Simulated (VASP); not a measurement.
A convergence study with VASP on CrO₂ (space group no. 136 when undisturbed): one setting is varied, all else stays as given below, so the limit is that of these other settings. One atom is moved off its site, so that forces are finite.

```xyz
6
Lattice="4.4421 0.0000 0.0000 0.0000 4.4421 0.0000 0.0000 0.0000 2.9346" Properties=species:S:1:pos:R:3 pbc="T T T"
Cr     0.0000     0.0000     0.0500
Cr     2.2210     2.2210     1.4673
O      1.3460     1.3460     0.0000
O      3.5670     0.8751     1.4673
O      0.8751     3.5670     1.4673
O      3.0961     3.0961     0.0000
```
Starting moments (μB, in the order of the record's atoms Cr Cr O O O O): 2.5 2.5 0.0 0.0 0.0 0.0.

Calculation: PBEsol GGA, VASP's PBE PAW potentials (set 64) (plane waves; VASP). The tightest run used: 700 eV cut-off, 8×8×11 Γ-centred mesh, Fermi-Dirac smearing of 0.10 eV, potentials Cr_pv O.

The moments were started parallel, and other spin orders were not tried in this run.

Q: The settings run are ENCUT = 140; ENCUT = 160; ENCUT = 180; ENCUT = 200; ENCUT = 220; ENCUT = 240; ENCUT = 280; ENCUT = 320; ENCUT = 360; ENCUT = 440; ENCUT = 480; ENCUT = 540; ENCUT = 600; ENCUT = 700. From which on does the energy per atom stay within 0.01 eV/atom of the tightest run?

A: From ENCUT = 440 on: it is off by 0.0008 there and by no more than 0.01 in any finer run, while ENCUT = 360 is off by 0.0205.
```json
[
 {"setting": "ENCUT = 140", "E (eV/atom)": "-2.2986", "pressure (GPa)": "-1134.56", "largest force (eV/Å)": "1.061", "moment (μB)": "3.972", "plane waves": "230", "difference judged (eV/atom)": "6.5320"},
 {"setting": "ENCUT = 160", "E (eV/atom)": "-6.2424", "pressure (GPa)": "-713.40", "largest force (eV/Å)": "0.440", "moment (μB)": "3.950", "plane waves": "278", "difference judged (eV/atom)": "2.5881"},
 {"setting": "ENCUT = 180", "E (eV/atom)": "-8.1634", "pressure (GPa)": "-458.33", "largest force (eV/Å)": "0.750", "moment (μB)": "3.997", "plane waves": "328", "difference judged (eV/atom)": "0.6672"},
 {"setting": "ENCUT = 200", "E (eV/atom)": "-8.7484", "pressure (GPa)": "-305.78", "largest force (eV/Å)": "0.974", "moment (μB)": "3.999", "plane waves": "384", "difference judged (eV/atom)": "0.0821"},
 {"setting": "ENCUT = 220", "E (eV/atom)": "-8.9625", "pressure (GPa)": "-212.42", "largest force (eV/Å)": "0.875", "moment (μB)": "3.999", "plane waves": "447", "difference judged (eV/atom)": "0.1319"},
 {"setting": "ENCUT = 240", "E (eV/atom)": "-9.0556", "pressure (GPa)": "-152.98", "largest force (eV/Å)": "0.682", "moment (μB)": "3.999", "plane waves": "503", "difference judged (eV/atom)": "0.2250"},
 {"setting": "ENCUT = 280", "E (eV/atom)": "-8.9158", "pressure (GPa)": "-82.83", "largest force (eV/Å)": "0.546", "moment (μB)": "4.000", "plane waves": "636", "difference judged (eV/atom)": "0.0853"},
 {"setting": "ENCUT = 320", "E (eV/atom)": "-8.8906", "pressure (GPa)": "-46.18", "largest force (eV/Å)": "0.528", "moment (μB)": "4.000", "plane waves": "776", "difference judged (eV/atom)": "0.0600"},
 {"setting": "ENCUT = 360", "E (eV/atom)": "-8.8510", "pressure (GPa)": "-26.75", "largest force (eV/Å)": "0.515", "moment (μB)": "4.000", "plane waves": "924", "difference judged (eV/atom)": "0.0205"},
 {"setting": "ENCUT = 440", "E (eV/atom)": "-8.8297", "pressure (GPa)": "-11.76", "largest force (eV/Å)": "0.501", "moment (μB)": "4.000", "plane waves": "1238", "difference judged (eV/atom)": "0.0008"},
 {"setting": "ENCUT = 480", "E (eV/atom)": "-8.8277", "pressure (GPa)": "-9.69", "largest force (eV/Å)": "0.502", "moment (μB)": "4.000", "plane waves": "1412", "difference judged (eV/atom)": "0.0028"},
 {"setting": "ENCUT = 540", "E (eV/atom)": "-8.8278", "pressure (GPa)": "-9.09", "largest force (eV/Å)": "0.503", "moment (μB)": "4.000", "plane waves": "1679", "difference judged (eV/atom)": "0.0028"},
 {"setting": "ENCUT = 600", "E (eV/atom)": "-8.8290", "pressure (GPa)": "-9.35", "largest force (eV/Å)": "0.502", "moment (μB)": "4.000", "plane waves": "1960", "difference judged (eV/atom)": "0.0015"},
 {"setting": "ENCUT = 700", "E (eV/atom)": "-8.8305", "pressure (GPa)": "-9.42", "largest force (eV/Å)": "0.500", "moment (μB)": "4.000", "plane waves": "2459", "difference judged (eV/atom)": "0.0000"}
]
```

Left out are rungs that failed or repeat a setting and relaxations that didn't move; long series are thinned to 24 rows.

The structure is a typed CrO2 crystal (space group no. 136). The cell was not relaxed at this level, it is distorted from the ideal structure.
